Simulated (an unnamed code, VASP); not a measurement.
# Cross-check of AlPt (AlPt in the L11 ordering) between VASP and the unnamed code, part 2 of 2

One calculation is typed for both programs; each brings its own data sets. How far apart do they land? The cell is generated by rule, not measured, and may not be a known phase. Of the first pair: The two relaxations start from unlike cells of this crystal (the structure described is the unnamed code's start), so only their ends are compared.

VASP 6.6.1 and the unnamed code.

So far: Starting point; VASP: relaxation of cell and atoms, PBEsol, pair 1; the unnamed code: relaxation of cell and atoms, PBEsol, pair 1; Differences.

### Step 5. VASP: relaxation of cell and atoms, PBEsol, pair 2

Level of this step: PBEsol; plane waves and PAW (Al, Pt); invented cell (VASP).

The relaxed volume is the usual yardstick between codes: in a stiff, nearly cubic crystal its relative difference is about their pressure difference at one cell divided by the bulk modulus. Its start cell is another than that of the pair before, and may be another structure of the material.

INCAR reads:

```
SYSTEM = AlPt
PREC = Accurate
ENCUT = 500
EDIFF = 1E-07
NELM = 120
ISMEAR = 0
SIGMA = 0.1
LREAL = .FALSE.
ALGO = Normal
GGA = PS
NBANDS = 12
LASPH = .TRUE.
LORBIT = 11
LWAVE = .FALSE.
LCHARG = .FALSE.
ISIF = 3
IBRION = 2
NSW = 80
EDIFFG = -0.005
GGA_COMPAT = .FALSE.
NELMIN = 4
KPAR = 2
```

POSCAR reads:

```
AlPt
1.0
    3.6942180000      1.6423800000      1.6423800000
    1.6423800000      3.6942180000      1.6423800000
    1.6423800000      1.6423800000      3.6942180000
Al Pt
1 1
Direct
    0.0000000000      0.0000000000      0.0000000000
    0.5000000000      0.5000000000      0.5000000000
```

KPOINTS reads:

```
Automatic mesh
0
Gamma
12 12 12
0 0 0
```

Potentials, in the order of the species: Al and Pt (PBE family, release 64).

Launch:

```bash
$ mpirun -np 2 vasp_std
```

Numbers of over 12 decimals in the logs are rounded to 6 here.

Output:

```text
[banner, memory and clock lines left out]
running    2 mpi-ranks, on    1 nodes
[...]
[... a notice as in an earlier step ...]

 LDA part: xc-table for (Slater+PW92), standard interpolation
 POSCAR, INCAR and KPOINTS ok, starting setup
[...]
entering main loop
       N       E                     dE             d eps       ncg     rms          rms(c)
DAV:   1     0.412669442600E+02    0.41267E+02   -0.55315E+03  4704   0.867E+02
DAV:   2    -0.122308248042E+02   -0.53498E+02   -0.49127E+02  5224   0.175E+02
DAV:   3    -0.134353606305E+02   -0.12045E+01   -0.11980E+01  5420   0.248E+01
DAV:   4    -0.134420663691E+02   -0.67057E-02   -0.67051E-02  4944   0.229E+00
[...]
DAV:  12    -0.126378246167E+02    0.64712E-06   -0.10306E-06  5084   0.811E-03    0.306E-03
DAV:  13    -0.126378244514E+02    0.16534E-06   -0.73386E-08  2764   0.214E-03    0.665E-04
DAV:  14    -0.126378244538E+02   -0.24238E-08   -0.87469E-09  2584   0.787E-04
   1 F= -.12637824E+02 E0= -.12636086E+02  d E =-.126378E+02
[... from here on, the cycles between the ionic steps are left out ...]
   2 F= -.12638564E+02 E0= -.12636851E+02  d E =-.739608E-03
   3 F= -.12638573E+02 E0= -.12636866E+02  d E =-.748591E-03
   4 F= -.12638546E+02 E0= -.12636834E+02  d E =0.274581E-04
   5 F= -.12638589E+02 E0= -.12636880E+02  d E =-.157408E-04
[...]
reached required accuracy - stopping structural energy minimisation
```

Hardware: 2 MPI ranks of AMD EPYC 7R13 (Zen 3), shared host.

OUTCAR, selected parts (step 5):

```text
  Total        0.0011516      0.0011516      0.0011516      0.0003067      0.0003067      0.0003067
  in kB        0.0629469      0.0629469      0.0629469      0.0167636      0.0167636      0.0167636
  external PRESSURE =       0.0629469 kB  Pullay stress =       0.0000000 kB

 POSITION                                       TOTAL-FORCE (eV/Angst)
 -----------------------------------------------------------------------------------
      0.00000      0.00000      0.00000         0.000000      0.000000      0.000000
      3.50473      3.50473      3.50473        -0.000000     -0.000000      0.000000
 -----------------------------------------------------------------------------------
    total drift:                                0.000000      0.000000      0.000000

  FREE ENERGIE OF THE ION-ELECTRON SYSTEM (eV)
  ---------------------------------------------------
  free  energy   TOTEN  =       -12.6385887857 eV

  energy  without entropy=      -12.6351710302  energy(sigma->0) =      -12.63687991

[... 1 part as in an earlier step ...]

[... 3 further parts left out ...]
[key lines of the parts left out:]
E-fermi :  10.4552
```

### Step 6. The unnamed code: relaxation of cell and atoms, PBEsol, pair 2

The same cell, functional, mesh and smearing now go to the unnamed code, which takes its cutoff from its data sets.

The cell is taken from a series of runs on this material, whose earlier steps may have relaxed, scaled, displaced or heated it; both programs get it as it stands.

input.yaml reads:

```yaml
crystal:
  lattice:
    - [3.6942182276, 1.6423803452, 1.6423803452]
    - [1.6423803452, 3.6942182276, 1.6423803452]
    - [1.6423803452, 1.6423803452, 3.6942182276]
  atoms:
    - { symbol: Al, position: [0.0, 0.0, 0.0] }
    - { symbol: Pt, position: [0.5, 0.5, 0.5] }
kpoints:
  mp_grid: { grid: [12, 12, 12] }
hamiltonian:
  xc: pbesol
scf:
  occupations: { method: gaussian, width: 0.1 }
output:
  forces: true
  stress: true
  eigenvalues: true
relax:
  adjacent_minimum: "off"
  f_tol: 0.005
  max_steps: 80
  cell: { stress_tol: 0.05 }
```

Launch:

```bash
$ dft run input.yaml --threads 4 --pin off --max-ram 8192MiB --backend cpu --events-out ev --progress --plain --runs-dir out
```

Output:

```text
[...]
Crystal: 2 atoms, lattice volume = 29.382 Å³
Basis set: ecut = 420 eV, 565 PW (Γ), FFT grids on a1−a3, a2−a3, a3, exchange–correlation on 40×40×60 points (8 copies of the dense FFT grid, shifted against one another)
Bands: 15, of which v1, the nominal top of the filled ones, is band 11 counted from 1 (10 counted from 0)
Symmetry: 12 space group operations
[...]
k-point 188: bands = [... 7 lower, 12.8348, 12.8348, 14.3263, 14.3263, 24.8022, 27.9980, 27.9980, 29.8815]
--- Relaxed structure (4 steps of the walk, 4 accepted, 1 SCFs on fresh bases) ---
[...]
cell:  # Å, volume = 29.3272 Å³
    - [3.700081, 1.654579, 1.654579]
    - [1.654579, 3.700081, 1.654579]
    - [1.654579, 1.654579, 3.700081]
  atoms:
    - { symbol: Al, position: [0, 0, 0] }
    - { symbol: Pt, position: [0.500000, 0.500000, 0.500000] }
[key lines of the parts left out:]
SCF converged after 8 iterations
Free energy (F): -12909.941921 eV
Fermi energy:    16.645131 eV
P = ⅓ Tr σ = -0.0010 GPa (-0.010 kbar)
```

Wall time 5.2 s (4 threads of Arm Neoverse V2, shared host); peak memory 0.39 GiB.

### Step 7. Comparison

What differs besides the data sets and the points named for the pairs above, as far as they apply: the data sets hold 21 valence electrons in the unnamed code (on its default PAW (the set named soft_2) files) and 13 in VASP. Total energies have different zeros and are not compared.

The two programs side by side:

| quantity | unnamed code | VASP | difference |
| --- | --- | --- | --- |
| volume (Å³) | 29.33 | 29.31 | +0.06 % |
| edge a after relaxation, in the typed setting (Å) | 4.378 | 4.378 | +0.00 % |

### Step 8. VASP: zone-centre phonons, PBEsol

Second derivatives magnify differences that forces hide, and they need a tight electronic threshold.

INCAR reads:

```
SYSTEM = AlPt
PREC = Accurate
ENCUT = 500
EDIFF = 1E-08
NELM = 120
ISMEAR = 1
SIGMA = 0.2
LREAL = .FALSE.
ALGO = Normal
GGA = PS
NBANDS = 12
LASPH = .TRUE.
LORBIT = 11
LWAVE = .FALSE.
LCHARG = .FALSE.
ISIF = 2
IBRION = 8
GGA_COMPAT = .FALSE.
KPAR = 2
```

POSCAR reads:

```
AlPt
1.0
    3.7000806348      1.6545787582      1.6545787582
    1.6545787582      3.7000806348      1.6545787582
    1.6545787582      1.6545787582      3.7000806348
Al Pt
1 1
Direct
    0.0000000000      0.0000000000      0.0000000000
    0.5000000000      0.5000000000      0.5000000000
```

KPOINTS reads:

```
Automatic mesh
0
Gamma
6 6 6
0 0 0
```

Launch:

```bash
$ mpirun -np 2 vasp_std
```

Output:

```text
[... set-up lines as in an earlier step ...]
 entering main loop
       N       E                     dE             d eps       ncg     rms          rms(c)
DAV:   1     0.420594192508E+02    0.42059E+02   -0.55805E+03   784   0.872E+02
DAV:   2    -0.122271492261E+02   -0.54287E+02   -0.49785E+02   884   0.175E+02
DAV:   3    -0.134572080319E+02   -0.12301E+01   -0.12228E+01   916   0.248E+01
DAV:   4    -0.134645363719E+02   -0.73283E-02   -0.73279E-02   844   0.233E+00
[...]
DAV:  12    -0.126085029957E+02    0.42332E-06   -0.94444E-07   912   0.803E-03    0.250E-03
DAV:  13    -0.126085028733E+02    0.12241E-06   -0.79427E-08   892   0.221E-03    0.683E-04
DAV:  14    -0.126085028651E+02    0.81750E-08   -0.45964E-09   448   0.543E-04
   1 F= -.12608503E+02 E0= -.12607111E+02  d E =-.417659E-02
 Linear response reoptimize wavefunctions to high precision
DAV:   1    -0.126085028636E+02    0.15058E-08   -0.39958E-10   496   0.178E-04
DAV:   2    -0.126085028636E+02   -0.26375E-10   -0.35281E-11   444   0.442E-05
 Linear response DOF=           2
 Linear response progress:
[...]
RMM:   8    -0.612490482582E-02   -0.11161E-06    0.52950E-09  2697   0.160E-04    0.488E-05
RMM:   9    -0.612489400149E-02    0.10824E-07    0.26333E-09  2712   0.520E-05    0.632E-06
RMM:  10    -0.612489905674E-02   -0.50552E-08    0.41614E-09  2735   0.166E-05    0.377E-06
 first order change of Fermi-energy  -0.33444E-04
 force on displaced ion       1 direction 1 :  -4.467  -2.138  -2.138
 Linear response progress:
  Degree of freedom:   2/  2
       N       E                     dE             d eps       ncg     rms          rms(c)
RMM:   1    -0.249217245137E+00   -0.24922E+00   -0.23685E-01  2693   0.362E+00
RMM:   2    -0.247803332733E+00    0.14139E-02   -0.31869E-03  2495   0.428E-01    0.122E-01
RMM:   3    -0.247444630628E+00    0.35870E-03   -0.29833E-04  2760   0.118E-01    0.659E-02
RMM:   4    -0.247418930078E+00    0.25701E-04   -0.39201E-04  2744   0.121E-01    0.134E-02
[...]
RMM:  10    -0.247322544201E+00    0.29764E-06    0.18461E-08  2928   0.690E-05    0.732E-06
RMM:  11    -0.247322587951E+00   -0.43750E-07   -0.15633E-08  2940   0.598E-05    0.107E-06
RMM:  12    -0.247322585186E+00    0.27653E-08    0.12562E-08  3049   0.502E-05    0.116E-06
 first order change of Fermi-energy  -0.22754E-03
 force on displaced ion       2 direction 1 :  -4.468  -2.138  -2.138
 Linear response finished
```

Parts of OUTCAR (step 8):

```text
  Total       -0.0491114     -0.0491114     -0.0491114      0.3652984      0.3652984      0.3652984
  in kB       -2.6830115     -2.6830115     -2.6830115     19.9566534     19.9566534     19.9566534
  external PRESSURE =      -2.6830115 kB  Pullay stress =       0.0000000 kB

 POSITION                                       TOTAL-FORCE (eV/Angst)
 -----------------------------------------------------------------------------------
      0.00000      0.00000      0.00000         0.000000     -0.000000      0.000000
      3.50462      3.50462      3.50462        -0.000000      0.000000     -0.000000
 -----------------------------------------------------------------------------------
    total drift:                                0.000000      0.000000      0.000000

[... 2 further parts left out ...]
```

### Step 9. The unnamed code: zone-centre phonons, PBEsol

The same cell, functional, mesh and smearing now go to the unnamed code, which takes its cutoff from its data sets.

The cell is taken from a series of runs on this material, whose earlier steps may have relaxed, scaled, displaced or heated it; both programs get it as it stands.

input.yaml reads:

```yaml
crystal:
  lattice:
    - [3.7000806348, 1.6545787582, 1.6545787582]
    - [1.6545787582, 3.7000806348, 1.6545787582]
    - [1.6545787582, 1.6545787582, 3.7000806348]
  atoms:
    - { symbol: Al, position: [0.0, 0.0, 0.0] }
    - { symbol: Pt, position: [0.5, 0.5, 0.5] }
kpoints:
  mp_grid: { grid: [6, 6, 6] }
hamiltonian:
  xc: pbesol
scf:
  occupations: { method: methfessel_paxton, width: 0.2 }
output:
  eigenvalues: true
phonons:
  method: dfpt
  qmesh: [2, 2, 2]
  temperatures: { t_max: 1000, t_step: 50 }
  qpath:
    path:
      - [[0.0, 0.0, 0.0], [0.5, 0.5, 0.5], [0.8049452, 0.1950548, 0.5]]
      - [[0.5, -0.1950548, 0.1950548], [0.5, 0.0, 0.0], [0.0, 0.0, 0.0], [0.3475274, -0.3475274, 0.0]]
      - [[0.6524726, 0.0, 0.3475274], [0.5, 0.0, 0.5], [0.0, 0.0, 0.0]]
    npoints: 10
```

Launch:

```bash
$ dft run input.yaml --threads 4 --pin off --max-ram 8192MiB --backend cpu --events-out ev --progress --plain --runs-dir out
```

Output:

```text
[...]
Crystal: 2 atoms, lattice volume = 29.327 Å³
Basis set: ecut = 420 eV, 565 PW (Γ), exchange–correlation on 60×60×60 points (8 copies of the dense FFT grid, shifted against one another)
Bands: 15, of which v1, the nominal top of the filled ones, is band 11 counted from 1 (10 counted from 0)
Symmetry: 12 space group operations
k-points: 32 of 216
[...]
largest difference from the sums on the solved wave vectors: F 6.84e-2 eV, S 1.01e-4 and C_V 3.23e-5 eV/K
  zero-point energy: 0.069550 eV/cell   skipped modes (ω ≤ 0): 3   left out of the sums: 2.84e-5 of the cell's modes: C_V's classical limit lies that fraction below 3 k_B per atom; for a crystal, a wire or a layer, F and S can be off by more, and a phonons.interpolated_qmesh denser along its periods is the remedy for the sampling
[key lines of the parts left out:]
SCF converged after 8 iterations
Free energy (F): -12909.911362 eV
Fermi energy:    16.771455 eV
```

It took 13 s on 4 threads of Arm Neoverse V2, shared host; peak memory 0.5 GiB.

### Step 10. Comparison

What differs besides the data sets and the points named for the pairs above, as far as they apply: VASP's run holds the zone centre alone; the data sets hold 21 valence electrons in the unnamed code (on its default PAW (the set named soft_2) files) and 13 in VASP. Total energies have different zeros and are not compared.

Both answers:

| quantity | unnamed code | VASP | difference |
| --- | --- | --- | --- |
| optical mode 1 to 2 (cm⁻¹) | 162.8 | 163.5 | -0.43 % |
| optical mode 3 (cm⁻¹) | 315.3 | 316.7 | -0.44 % |

Modes are paired by rising frequency, not by their patterns, so a pair may set unlike modes beside each other; they are those without the splitting of longitudinal modes.

### Step 11. Summary of results

```json
{
 "difference in volume (relaxation of cell and atoms, PBEsol, pair 1)": "0.056 %",
 "difference in volume (relaxation of cell and atoms, PBEsol, pair 2)": "0.058 %",
 "r.m.s. difference of the optical zone-centre modes, each program's sorted by frequency (zone-centre phonons, PBEsol)": "0.98 cm⁻¹"
}
```

What this shows: The difference in volume is 0.058 % (relaxation of cell and atoms, PBEsol, pair 2), within the 1.2 % picked in this series as the mark of a large difference, as far as the stopping tolerances let one tell. The data sets hold unlike numbers of valence electrons (21 in the unnamed code and 13 in VASP), so part of the differences may come from the potentials. 1 further pair of this series is not shown here. How closely two codes agree says nothing of how well the functional describes the real material.

[Lines on the potential files, build, host, timing and source positions are cut from VASP's logs without a mark.]

[Logs are printed without paths, hosts, clocks, repeated set-up lines and the standing remarks that a program may print on its own settings, such as how far it seeks lower states.]

[Hosts, paths, dates, database ids (printed as entryN), source tags and the programs' standing remarks are cut or masked in the printed files.]

[VASP runs that did not converge can be left out without a line of their own.]
